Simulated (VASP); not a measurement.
# MoWSeS3 (an interface model) in VASP: relaxation of the atoms with PBEsol+D3(BJ)

Aim: the relaxation of the atoms of MoWSeS3 (an interface model) with PBEsol+D3(BJ).

All numbers are computed with VASP 6.6.1; they aren't measurements. Logs are shortened: lines on timing, memory, paths and dates and some standing lists are left out, and cuts for length are marked.

## 1. The cell of the first run

The cell holds layers of an interface, 6 atoms: a = 3.117 Å, b = 3.117 Å, c = 24.520 Å, α = 90.00°, β = 90.00°, γ = 120.00°.

## 2. Relaxation of the atoms, PBEsol+D3(BJ)

File INCAR:

```
SYSTEM = MoWSeS3
  PREC = Accurate
  ENCUT = 450
  EDIFF = 1E-7
  ISMEAR = 0
  SIGMA = 0.04
  LREAL = .False.
  LASPH = .True.
  NELM = 120
  ALGO = Normal
  ISIF = 2
  LWAVE = .False.
  LCHARG = .False.
  LDIPOL = .True.
  IDIPOL = 3
  DIPOL = 0.5 0.5 0.499
  GGA = PS
  IVDW = 12
  IBRION = 2
  NSW = 90
  EDIFFG = -0.006
  GGA_COMPAT = .False.
  NELMIN = 4
  NELMDL = -8
```

File KPOINTS:

```
Automatic mesh
0
Gamma
  12 12 1
  0 0 0
```

File POSCAR:

```
MoWSeS3
1.0
    3.1167683366      0.0000000000      0.0000000000
   -1.5583841683      2.6992005277      0.0000000000
    0.0000000000      0.0000000000     24.5200000000
S Mo W Se
3 1 1 1
Selective dynamics
Direct
    0.6666670000      0.3333330000      0.3058727569  F F T
    0.6666670000      0.3333330000      0.4331158238  T T T
    0.0000000000      0.0000000000      0.5636215334  F F T
    0.3333330000      0.6666670000      0.3694942904  T T T
    0.3333330000      0.6666670000      0.6260195759  T T T
    0.0000000000      0.0000000000      0.6941272431  T T T
```

Potentials or basis: VASP PAW PBE potentials, release 64 (S, Mo_sv, W_sv, Se).

Launch:

```bash
cat potpaw_PBE.64/S/POTCAR potpaw_PBE.64/Mo_sv/POTCAR potpaw_PBE.64/W_sv/POTCAR potpaw_PBE.64/Se/POTCAR > POTCAR
mpirun -np 1 vasp_std > vasp.out
```

OUTCAR:

```text
SYSTEM = MoWSeS3
   PREC = Accurate
   ENCUT = 450
   EDIFF = 1E-7
   ISMEAR = 0
   LREAL = .False.
   LASPH = .True.
   NELM = 120
   ISIF = 2
   GGA = PS
   IVDW = 12
   IBRION = 2
   NSW = 90
   EDIFFG = -0.006
   NELMIN = 4
   NELMDL = -8
 IVDW          = 12

 ion  position               nearest neighbor table
   1  0.667  0.333  0.306-   4 2.38   4 2.38   4 2.38
   2  0.667  0.333  0.433-   4 2.38   4 2.38   4 2.38
   3  0.000  0.000  0.564-   5 2.36   5 2.36   5 2.36
   4  0.333  0.667  0.369-   2 2.38   1 2.38   2 2.38   1 2.38   2 2.38   1 2.38
   5  0.333  0.667  0.626-   3 2.36   3 2.36   3 2.36   6 2.45   6 2.45   6 2.45
   6  0.000  0.000  0.694-   5 2.45   5 2.45   5 2.45

  LATTYP: Found a hexagonal cell.
 ALAT       =     3.1167683366
 C/A-ratio  =     7.8671230428

  Lattice vectors:

 A1 = (   3.1167683366,   0.0000000000,   0.0000000000)
 A2 = (  -1.5583841683,   2.6992005277,   0.0000000000)
 A3 = (   0.0000000000,   0.0000000000,  24.5200000000)

Analysis of symmetry for initial positions (statically):
=====================================================================
 Subroutine PRICEL returns:
 Original cell was already a primitive cell.

 Routine SETGRP: Setting up the symmetry group for a
 hexagonal supercell.

 Subroutine GETGRP returns: Found  6 space group operations
 (whereof  6 operations were pure point group operations)
 out of a pool of 24 trial point group operations.

The static configuration has the point symmetry C_3v.

Analysis of symmetry for dynamics (positions and initial velocities):
=====================================================================
 Subroutine PRICEL returns:
 Original cell was already a primitive cell.

 Routine SETGRP: Setting up the symmetry group for a
 hexagonal supercell.

 Subroutine GETGRP returns: Found  6 space group operations
 (whereof  6 operations were pure point group operations)
 out of a pool of 24 trial point group operations.

The dynamic configuration has the point symmetry C_3v.

Analysis of constrained symmetry for selective dynamics:
=====================================================================
 Subroutine PRICEL returns:
 Original cell was already a primitive cell.

 Routine SETGRP: Setting up the symmetry group for a
 hexagonal supercell.

 Subroutine GETGRP returns: Found  6 space group operations
 (whereof  6 operations were pure point group operations)
 out of a pool of 24 trial point group operations.

The constrained configuration has the point symmetry C_3v.

 Subroutine INISYM returns: Found  6 space group operations
 (whereof  6 operations are pure point group operations),
 and found     1 'primitive' translations

----------------------------------------------------------------------------------------

                                     Primitive cell

  volume of cell :     206.2814

  direct lattice vectors                    reciprocal lattice vectors
     3.116768337  0.000000000  0.000000000     0.320845149  0.185240035  0.000000000
    -1.558384168  2.699200528  0.000000000     0.000000000  0.370480070  0.000000000
     0.000000000  0.000000000 24.520000000     0.000000000  0.000000000  0.040783034

  length of vectors
     3.116768337  3.116768311 24.520000000     0.370480067  0.370480070  0.040783034

  position of ions in fractional coordinates (direct lattice)
     0.666667000  0.333333000  0.305872757
     0.666667000  0.333333000  0.433115824
     0.000000000  0.000000000  0.563621533
     0.333333000  0.666667000  0.369494290
     0.333333000  0.666667000  0.626019576
     0.000000000  0.000000000  0.694127243

  ion indices of the primitive-cell ions
   primitive index   ion index
                 1           1
                 2           2
                 3           3
                 4           4
                 5           5
                 6           6

----------------------------------------------------------------------------------------

 KPOINTS: Automatic mesh

Automatic generation of k-mesh.
 Grid dimensions read from file:
 generate k-points for:   12   12    1

 Generating k-lattice:

  Cartesian coordinates                     Fractional coordinates (reciprocal lattice)
     0.026737096  0.015436670  0.000000000     0.083333333 -0.000000000  0.000000000
     0.000000000  0.030873339  0.000000000     0.000000000  0.083333333  0.000000000
     0.000000000  0.000000000  0.040783034     0.000000000  0.000000000  1.000000000

  Length of vectors
     0.030873339  0.030873339  0.040783034

  Shift w.r.t. Gamma in fractional coordinates (k-lattice)
     0.000000000  0.000000000  0.000000000

 Subroutine IBZKPT returns following result:
 ===========================================

 Found     19 irreducible k-points:

 Following reciprocal coordinates:
            Coordinates               Weight
  0.000000  0.000000  0.000000      1.000000
  0.083333  0.000000  0.000000      6.000000
  0.166667  0.000000  0.000000      6.000000
  0.250000  0.000000  0.000000      6.000000
  0.333333  0.000000  0.000000      6.000000
  0.416667  0.000000  0.000000      6.000000
[... 11 lines left out ...]
  0.333333  0.250000  0.000000     12.000000
  0.333333  0.333333  0.000000      2.000000
   k-points           NKPTS =     19   k-points in BZ     NKDIM =     19   number of bands    NBANDS=     31
   number of dos      NEDOS =    301   number of ions     NIONS =      6
   total plane-waves  NPLWV = 103680
   dimension x,y,z NGX =    24 NGY =   24 NGZ =  180
   dimension x,y,z NGXF=    48 NGYF=   48 NGZF=  360
   ions per type =               3   1   1   1
   NGX,Y,Z   is equivalent  to a cutoff of  12.80, 12.80, 12.20 a.u.
   NGXF,Y,Z  is equivalent  to a cutoff of  25.60, 25.60, 24.41 a.u.
 SYSTEM =  MoWSeS3
   PREC   = accura    normal or accurate (medium, high low for compatibility)
   ISTART =      0    job   : 0-new  1-cont  2-samecut
   ICHARG =      2    charge: 1-file 2-atom 10-const
   ISPIN  =      1    spin polarized calculation?
   LNONCOLLINEAR =      F non collinear calculations
   LSORBIT =      F    spin-orbit coupling
   LASPH  =      T    aspherical Exc in radial PAW
   ENCUT  =  450.0 eV  33.07 Ry    5.75 a.u.   5.39  5.39 42.41*2*pi/ulx,y,z
   NELM   =    120;   NELMIN=  4; NELMDL= -8     # of ELM steps
   EDIFF  = 0.1E-06   stopping-criterion for ELM
   LREAL  =      F    real-space projection
   EDIFFG = -.6E-02   stopping-criterion for IOM
   NSW    =     90    number of steps for IOM
   IBRION =      2    ionic relax: 0-MD 1-quasi-New 2-CG
   NFREE  =      1    steps in history (QN), initial steepest desc. (CG)
   ISIF   =      2    stress and relaxation
   ISYM   =      2    0-nonsym 1-usesym 2-fastsym
   POTIM  = 0.5000    time-step for ionic-motion
   TEBEG  =    0.0;   TEEND  =   0.0 temperature during run
   PSTRESS=    0.0 pullay stress
   NELECT =      52.0000    total number of electrons
   NUPDOWN=      -1.0000    fix difference up-down
   EMIN   =  10.00;   EMAX   =-10.00  energy-range for DOS
   EFERMI =   0.00;   METHOD = LEGACY
   ISMEAR =     0;   SIGMA  =   0.04  broadening in eV -4-tet -1-fermi 0-gaus
   EFERMI_NEDOS =   21; number of points for ismear=-14 and -15
   IALGO  =     38    algorithm
   IMIX   =      4    mixing-type and parameters
     AMIX     =   0.40;   BMIX     =  1.00
     AMIX_MAG =   1.60;   BMIX_MAG =  1.00
  volume/ion in A,a.u.               =      34.38       232.01
  Fermi-wavevector in a.u.,A,eV,Ry     =   1.034164  1.954286 14.551353  1.069494
  Thomas-Fermi vector in A             =   2.168445
   LORBIT       =      0    0 simple, 1 ext, 2 COOP (PROOUT), +10 PAW based schemes
   GGA     = PS    functional components
   LHFCALC =     F    Hartree Fock is set to
   AEXX    =    0.0000 exact exchange contribution
   IVDW    =    12    specifies the selected vdW correction
   LEPSILON=     F    determine dielectric tensor
   LRPA    =     F    only Hartree local field effects (RPA)
 conjugate gradient relaxation of ions
 non-spin polarized calculation
 Gauss-broadening in eV      SIGMA  =   0.04
  energy-cutoff  :      450.00
  volume of cell :      206.28
 maximum number of plane-waves:      4549
 NGX is ok and might be reduce to    24
   NGX = 11   NGY = 11   NGZ = 85

 dipolmoment           0.000000      0.000000      0.000033 electrons x Angstroem

--------------------------------------- Ionic step        1  -------------------------------------------

 number of electron      51.9999991 magnetization

 Free energy of the ion-electron system (eV)
  ---------------------------------------------------
  ext. energy  EPLUGINS =         0.00000000
  ---------------------------------------------------
  free energy    TOTEN  =       -47.48542756 eV

  energy without entropy =      -47.48542756  energy(sigma->0) =      -47.48542756

------------------------ aborting loop because EDIFF is reached ----------------------------------------

 Edisp (eV)   -1.97677

 E8    (eV) :    -1.2987
[... 117 lines left out ...]
  FREE ENERGIE OF THE ION-ELECTRON SYSTEM (eV)
  ---------------------------------------------------
  free  energy   TOTEN  =       -49.5229353012 eV

  energy  without entropy=      -49.5229353012  energy(sigma->0) =      -49.52293530

[... ionic steps 4 to 36 ...]

--------------------------------------- Ionic step       37  -------------------------------------------

 number of electron      51.9999995 magnetization

------------------------ aborting loop because EDIFF is reached ----------------------------------------
[... 83 lines left out ...]
--------------------------------------- Ionic step       39  -------------------------------------------

 number of electron      51.9999995 magnetization

 dipolmoment           0.000000      0.000000     -0.034666 electrons x Angstroem

 Free energy of the ion-electron system (eV)
  ---------------------------------------------------
  ext. energy  EPLUGINS =         0.00000000
  ---------------------------------------------------
  free energy    TOTEN  =       -47.50874085 eV

  energy without entropy =      -47.50874085  energy(sigma->0) =      -47.50874085

 E-fermi :   1.8706     XC(G=0):  -6.0947

 val. band max:        1.5506432795   @ k =   0.0000   0.0000   0.0000
 cond. band min:       2.5674572366   @ k =   0.1667   0.1667   0.0000
 fundamental gap:      1.0168139571
 Fermi energy:         1.8706222645

 k-point     1 :       0.0000    0.0000    0.0000
  band No.  band energies     occupation
      1     -72.7484      2.00000
      2     -59.8250      2.00000
      3     -37.1014      2.00000
      4     -36.8127      2.00000
      5     -36.8127      2.00000
      6     -34.0603      2.00000
[... 635 lines left out ...]
     30       3.8238      0.00000
     31       4.7443      0.00000

------------------------ aborting loop because EDIFF is reached ----------------------------------------

 vacuum level on the upper side and lower side of the slab       (xc-potential included)        -0.447         0.283

 Edisp (eV)   -2.05673

 E8    (eV) :    -1.3530

  FORCE on cell =-STRESS in cart. coord.  units (eV):
  Direction    XX          YY          ZZ          XY          YZ          ZX
  --------------------------------------------------------------------------------------
  -------------------------------------------------------------------------------------
  Total       2.11424     2.11424    -0.09214     0.00000    -0.00000     0.00000
  in kB      16.42119    16.42119    -0.71562     0.00000    -0.00000     0.00000
  external pressure =       10.71 kB  Pullay stress =        0.00 kB
[... 21 lines left out ...]
  FREE ENERGIE OF THE ION-ELECTRON SYSTEM (eV)
  ---------------------------------------------------
  free  energy   TOTEN  =       -49.5654694437 eV

  energy  without entropy=      -49.5654694437  energy(sigma->0) =      -49.56546944

 reached required accuracy - stopping structural energy minimisation

 vacuum level on the upper side and lower side of the slab         5.941         6.688
```

It took 42 min on 1 thread of Intel Xeon 8259CL, shared host; peak memory 0.41 GiB.

What came out:

```
Free energy                : -49.5655 eV
Energy gained by relaxing  : 17.2 meV/atom
Ionic steps                : 39
Band gap on the k mesh     : 1.02 eV (least direct gap 1.72 eV)
Dispersion energy per atom : -0.343 eV
```

The path:
```tsv
step	energy change (eV)	largest force on free atoms (eV/Å)	pressure (GPa)
1	0.0000	1.4304	2.49
2	-0.0562	0.8673	0.65
3	-0.0607	0.6057	1.03
4	-0.0637	0.5411	0.32
5	-0.0694	0.0563	0.63
6	-0.0700	0.0576	0.64
7	-0.0718	0.0620	0.65
8	-0.0753	0.0802	0.67
9	-0.0816	0.1195	0.72
10	-0.0921	0.1995	0.83
11	-0.0999	0.3590	1.09
12	-0.1004	0.3269	1.10
13	-0.1015	0.2317	1.11
14	-0.1025	0.0949	1.14
15	-0.1026	0.0869	1.14
16	-0.1029	0.0616	1.13
17	-0.1031	0.0214	1.11
18	-0.1031	0.0265	1.11
19	-0.1032	0.0165	1.11
20	-0.1032	0.0143	1.10
21	-0.1032	0.0130	1.10
22	-0.1032	0.0113	1.09
23	-0.1032	0.0080	1.09
24	-0.1032	0.0092	1.09
25	-0.1032	0.0078	1.10
26	-0.1032	0.0087	1.10
27	-0.1032	0.0114	1.10
28	-0.1032	0.0107	1.10
29	-0.1032	0.0155	1.10
30	-0.1032	0.0406	1.08
31	-0.1032	0.0257	1.09
32	-0.1032	0.0247	1.09
33	-0.1032	0.0212	1.08
34	-0.1033	0.0153	1.08
35	-0.1033	0.0139	1.06
36	-0.1033	0.0128	1.06
37	-0.1033	0.0131	1.06
38	-0.1033	0.0097	1.06
39	-0.1033	0.0056	1.07
```

Final structure:
```
S Mo W Se
1.0
     3.11677    0.00000    0.00000
    -1.55838    2.69920    0.00000
     0.00000    0.00000   24.52000
S Mo W Se
3 1 1 1
Direct
  0.66667 0.33333 0.31400
  0.66667 0.33333 0.44137
  0.00000 0.00000 0.55358
  0.33333 0.66667 0.37781
  0.33333 0.66667 0.61721
  0.00000 0.00000 0.68827
```

Caveat: the PAW data sets were made with another functional, which shifts forces and pressure a little; spin-orbit coupling is left out, which moves the levels of the heavy elements.
